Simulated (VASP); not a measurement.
These are PBE GGA, VASP's PBE PAW potentials (set 64) (plane waves; VASP) values and carry that method's errors.

A VASP calculation is set up with these files.

**KPOINTS**
```
Automatic mesh
0
Gamma
1 1 1
0 0 0
```

### POSCAR
```
FO47Si24
1
   10.0113140830     0.0000000000     0.0000000000
   -5.0056570414     8.6700525770     0.0000000000
    0.0000000000     0.0000000000    10.9995283732
Si O F
24 47 1
Direct
  0.2679101605   0.2654821826   0.0000981912
  0.2367915719   0.9953375779   0.1590824548
  0.0090549732   0.2372809890   0.3336333370
  0.2517599208   0.2733508736   0.5155903308
  0.2360432092   0.0035373603   0.6681647194
  0.0016381951   0.2376204782   0.8392740270
  0.2543685622   0.7559041161   0.9939896509
  0.2383370211   0.5016641858   0.1656515143
  0.9997845021   0.7368203694   0.3315600542
  0.2597655156   0.7693309330   0.5027617341
  0.2211504043   0.5116619640   0.6773958853
  0.9961587607   0.7302328927   0.8285175789
  0.7626900169   0.2581374506   0.0043087242
  0.7389532704   0.0005430747   0.1707646798
  0.5092425454   0.2180773141   0.3166079815
  0.7680532610   0.2586189161   0.4948651229
  0.7412965589   0.0023818796   0.6656768093
  0.5028159368   0.2356082372   0.8339254434
  0.7615295346   0.7614220104   0.9992595541
  0.7433630864   0.4983975236   0.1601531554
  0.4978222281   0.7382298160   0.3367451452
  0.7620477894   0.7613970207   0.4994915536
  0.7343603662   0.4942442180   0.6607737373
  0.4994489313   0.7397618137   0.8328727710
  0.1471034351   0.2140684782   0.3925064274
  0.2943025471   0.4255201809   0.0603369328
  0.0794351239   0.3702165241   0.2289657410
  0.2137735960   0.1350808676   0.1069520540
  0.3848746177   0.0556294323   0.2495191376
  0.1370168909   0.2095831878   0.8932632391
  0.2464063004   0.4206341883   0.5664513340
  0.0681836756   0.3872454666   0.7501366379
  0.2008964835   0.1349553485   0.6133322948
  0.4271974077   0.2934902477   0.9378374558
  0.3705923202   0.0759864177   0.7715470102
  0.1275504940   0.7063493402   0.3976502387
  0.2724279538   0.9156603979   0.0446990430
  0.0798711370   0.8719364030   0.2291942870
  0.2067264955   0.6309923309   0.1036110318
  0.4172930815   0.7880637619   0.4432934580
  0.3709257847   0.5807877113   0.2697020188
  0.1208432734   0.6915474330   0.8901069182
  0.2915292230   0.9351083757   0.5561568807
  0.0785535371   0.8685278081   0.7286219137
  0.2008409060   0.6487642638   0.6173124491
  0.4182463104   0.7928369917   0.9351513639
  0.3693074549   0.5814780584   0.7682924079
  0.6472616864   0.1976504486   0.3811232772
  0.8063809544   0.4275886849   0.0560463619
  0.5838118752   0.3569789368   0.2141675050
  0.7028487264   0.1289641212   0.1119202310
  0.9332043894   0.2879135373   0.4431899234
  0.8777679907   0.0776449731   0.2714529309
  0.6334704962   0.2066799045   0.8970290455
  0.7860529390   0.4160307339   0.5538742134
  0.5778362174   0.3664839413   0.7282731477
  0.7072139634   0.1289045532   0.6022659303
  0.9199472411   0.2709537906   0.9526497278
  0.8788408679   0.0841130740   0.7657061761
  0.6275530956   0.7065722712   0.3972013749
  0.7909488234   0.9202297267   0.0648785637
  0.5795908682   0.8740172691   0.2356852739
  0.7084605035   0.6272544395   0.1020667279
  0.9204107950   0.7914915675   0.4347086915
  0.8725839475   0.5772475123   0.2669497898
  0.6259342354   0.7068142555   0.8973831923
  0.7946234501   0.9218235555   0.5626768107
  0.5825861796   0.8749226380   0.7310228425
  0.7060021096   0.6271607812   0.6023453066
  0.9173521939   0.7865420840   0.9316582476
  0.8697173108   0.5725205424   0.7625385541
  0.4331397682   0.3461112448   0.4888777236
```

INCAR:
```
SYSTEM = FO47Si24
PREC = Normal; ENCUT = 400; LREAL = Auto
LASPH = .TRUE.; ISYM = 0
EDIFF = 1E-6; NELM = 100; NELMIN = 4
ALGO = Fast
ISMEAR = 0; SIGMA = 0.05
GGA = PE
ISPIN = 2; NUPDOWN = 1
LWAVE = .TRUE.; LCHARG = .FALSE.; LORBIT = 11
LHYPERFINE = .TRUE.
```

POTCAR, in this order: Si O F (PBE.64 set). Program: vasp_gam. Read from the step before: WAVECAR. The INCAR's line for the spin-polarised start is left out here.

The resulting files:

File OSZICAR:
```
       N       E                     dE             d eps       ncg     rms          rms(c)
DAV:   1    -0.564192625322E+03   -0.56419E+03   -0.10200E-05  1152   0.188E-02    0.261E-03
RMM:   2    -0.564192625365E+03   -0.43015E-07   -0.35498E-06   731   0.422E-03    0.181E-03
RMM:   3    -0.564192625175E+03    0.18993E-06   -0.42894E-07   709   0.140E-03    0.121E-03
RMM:   4    -0.564192624916E+03    0.25916E-06   -0.82634E-07   707   0.149E-03
   1 F= -.56419262E+03 E0= -.56419262E+03  d E =-.139912E-10  mag=     1.0000
```

OUTCAR:
```
------------------------ aborting loop because EDIFF is reached ----------------------------------------
  FORCE on cell =-STRESS in cart. coord.  units (eV):
  Direction    XX          YY          ZZ          XY          YZ          ZX
  --------------------------------------------------------------------------------------
  Total      -25.0773373    -26.2820724    -24.4342019     -0.1793831      1.6743414     -3.2100453
  in kB      -42.0828478    -44.1045411    -41.0035877     -0.3010269      2.8097502     -5.3868497
  external PRESSURE =     -42.3969922 kB  Pullay stress =       0.0000000 kB
  volume of cell :      954.74
      direct lattice vectors                 reciprocal lattice vectors
    10.011314083  0.000000000  0.000000000     0.099886987  0.057669777  0.000000000
    -5.005657041  8.670052577  0.000000000     0.000000000  0.115339554  0.000000000
     0.000000000  0.000000000 10.999528373     0.000000000  0.000000000  0.090912989
 POSITION                                       TOTAL-FORCE (eV/Angst)
 -----------------------------------------------------------------------------------
      1.35322      2.30174      0.00108        -0.046611     -0.052319     -0.008593
     -2.61172      8.62963      1.74983        -0.003503      0.028540     -0.025261
     -1.09710      2.05724      3.66981        -0.082808      0.016168     -0.051786
      1.15215      2.36997      5.67125         0.018674     -0.032241     -0.066470
      2.34540      0.03067      7.34950         0.067261      0.031755     -0.045980
     -1.17305      2.06018      9.23162        -0.000823     -0.048893     -0.035652
     -1.23723      6.55373     10.93342         0.046512      0.040110     -0.070454
     -0.12509      4.34945      1.82209        -0.001431     -0.026286     -0.008718
      6.32089      6.38827      3.64700        -0.023748      0.036071      0.005864
     -1.25041      6.67014      5.53014         0.015498      0.045060      0.041761
     -0.34720      4.43614      7.45104         0.011485     -0.039392      0.037649
      6.31756      6.33116      9.11330        -0.027734      0.104442      0.055363
      6.34338      2.23807      0.04739         0.062749      0.021393     -0.055927
      7.39517      0.00471      1.87833         0.086636     -0.028608     -0.024262
      4.00657      1.89074      3.48254        -0.021518     -0.093987      0.008676
      6.39466      2.24224      5.44328        -0.082446     -0.052527      0.028102
      7.40943      0.02065      7.32213        -0.022957     -0.046370      0.074544
      3.85447      2.04274      9.17279        -0.052174     -0.028908     -0.024581
      3.81249      6.60157     10.99138        -0.024180      0.005569     -0.041602
      4.94723      4.32113      1.76161        -0.075036      0.023107      0.073120
      1.28853      6.40049      3.70404         0.023497     -0.019168      0.044918
      3.81781      6.60135      5.49417        -0.045923     -0.020857     -0.006966
      4.87790      4.28512      7.26820         0.021147      0.014455     -0.004376
      1.29715      6.41377      9.16121         0.095229      0.025263     -0.030036
      0.40115      1.85598      4.31739         0.057458     -0.053856      0.087610
      0.81635      3.68928      0.66368         0.036779     -0.011695      0.057856
     -1.05793      3.20980      2.51852         0.062820      0.047966      0.054162
      1.46399      1.17116      1.17642        -0.019559     -0.015034     -0.018668
      3.57464      0.48231      2.74459         0.055239      0.076350      0.028137
      0.32262      1.81710      9.82547         0.068028      0.010973      0.024509
      0.36130      3.64692      6.23070        -0.021208      0.064808      0.058763
     -1.25581      3.35744      8.25115         0.007010      0.081820     -0.018847
      1.33570      1.17007      6.74637         0.050445      0.039929     -0.075635
      2.80770      2.54458     10.31577        -0.012628      0.039409      0.025822
      3.32975      0.65881      8.48665         0.013251      0.077431     -0.037242
     -2.25879      6.12409      4.37397         0.010208      0.001428      0.002265
     -1.85612      7.93882      0.49167        -0.027233      0.011033     -0.003869
     -3.56500      7.55973      2.52103         0.007121      0.038954      0.014600
     -1.08893      5.47074      1.13967        -0.016684     -0.078205      0.006553
      0.23288      6.83255      4.87602         0.000342     -0.005155     -0.021171
      0.80623      5.03546      2.96660        -0.018770     -0.032415      0.009019
     -2.25185      5.99575      9.79076         0.004916     -0.051089     -0.002820
     -1.76224      8.10744      6.11746         0.022691     -0.050627     -0.037921
     -3.56113      7.53018      8.01450        -0.070012     -0.067993      0.051250
     -1.23681      5.62482      6.79015        -0.020485      0.003745     -0.028032
      0.21853      6.87394     10.28622        -0.025987      0.036917     -0.010691
      0.78657      5.04145      8.45085         0.001877      0.031875     -0.056036
      5.49057      1.71364      4.19218        -0.105482      0.009691     -0.042441
      5.93257      3.70722      0.61648        -0.015172     -0.017071      0.029515
      4.05781      3.09503      2.35574         0.015664      0.015706      0.088060
      6.39089      1.11813      1.23107         0.003335     -0.046972     -0.008126
      7.90141      2.49623      4.87488         0.033485      0.072006     -0.051015
      8.39895      0.67319      2.98585        -0.001043     -0.041979     -0.079707
      5.30730      1.79193      9.86690         0.000361     -0.083073      0.022509
      5.78692      3.60701      6.09236         0.000479      0.030056     -0.029225
      3.95041      3.17744      8.01066         0.047476      0.001712     -0.006322
      6.43489      1.11761      6.62464         0.020255      0.014634     -0.073268
      7.85358      2.34918     10.47870        -0.085757      0.072882     -0.031899
      8.37731      0.72926      8.42241         0.031704     -0.022805     -0.016620
      2.74577      6.12602      4.36903        -0.116307     -0.035142      0.029462
      3.31208      7.97844      0.71363        -0.048597     -0.006903      0.042095
      1.42744      7.57778      2.59243         0.029451      0.009866      0.008139
      3.95280      5.43833      1.12269         0.032823     -0.045877     -0.021065
      5.25259      6.86227      4.78159         0.035054      0.001147     -0.042562
      5.84621      5.00477      2.93632         0.012379      0.012122      0.060913
      2.72835      6.12812      9.87079         0.016140     -0.001770      0.040806
      3.34089      7.99226      6.18918         0.031298     -0.026367      0.003190
      1.45289      7.58563      8.04091        -0.011661     -0.031990      0.063655
      3.92866      5.43752      6.62551         0.018933     -0.028174     -0.016245
      5.24674      6.81936     10.24780        -0.010154      0.041779      0.049337
      5.84117      4.96378      8.38756         0.018037     -0.005130     -0.005665
      2.60378      3.00080      5.37742        -0.056118      0.012709      0.007528
 -----------------------------------------------------------------------------------
    total drift:                                0.008568     -0.012499      0.087020
  FREE ENERGIE OF THE ION-ELECTRON SYSTEM (eV)
  ---------------------------------------------------
  free  energy   TOTEN  =      -564.1926249159 eV

  energy  without entropy=     -564.1926249159  energy(sigma->0) =     -564.19262492

 total charge

# of ion       s       p       d       tot
------------------------------------------
    1        0.636   0.969   0.000   1.605
    2        0.640   0.979   0.000   1.619
    3        0.636   0.966   0.000   1.602
    4        0.640   0.976   0.000   1.616
    5        0.635   0.970   0.000   1.605
    6        0.639   0.985   0.000   1.624
    7        0.641   0.987   0.000   1.628
    8        0.636   0.973   0.000   1.608
    9        0.636   0.975   0.000   1.611
   10        0.636   0.968   0.000   1.604
   11        0.641   0.988   0.000   1.628
   12        0.635   0.973   0.000   1.608
...
```
(Selected blocks of OUTCAR.)

This is a single-point run at fixed atoms and cell, and the remaining forces show that the atoms are not at their minimum for these settings. At this cut-off the stress carries a Pulay error, which pulls relaxed volumes low.  The supercell is sampled at Γ alone, which is coarse: total energies, pressure and levels can be off. The run has a spin-polarised start.

The cell is a neutral supercell of α-quartz (SiO2) in which one fluorine replaces one oxygen.
